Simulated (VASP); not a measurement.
```
CELL_PARAMETERS angstrom
      0.00000     2.61499     2.61499
      2.61499     0.00000     2.61499
      2.61499     2.61499     0.00000
ATOMIC_POSITIONS crystal
  Mg 0.00000 0.00000 0.00000
  S  0.50000 0.50000 0.50000
```

The numbers are results of r2SCAN+rVV10, VASP's PBE PAW potentials (set 64) (plane waves; VASP), not measurements. Numerical set-up: 520 eV cut-off, 9×9×9 Γ-centred mesh, Gaussian smearing of 0.050 eV, potentials Mg S.

Question: The job: MgS (rock salt), 2 atoms, r2SCAN+rVV10, static run, 520 eV, 9×9×9 Γ-centred mesh. Roughly how much core time does it take on a busy server core?

Answer: About 80 core-seconds (one run on a shared machine, a rough figure). It had 35 irreducible k-points, 8 bands, up to 981 plane waves and 24 electronic steps.

The compound is MgS in the rock salt structure. This cell is one point of a volume scan, at 1.03 of the reference volume.
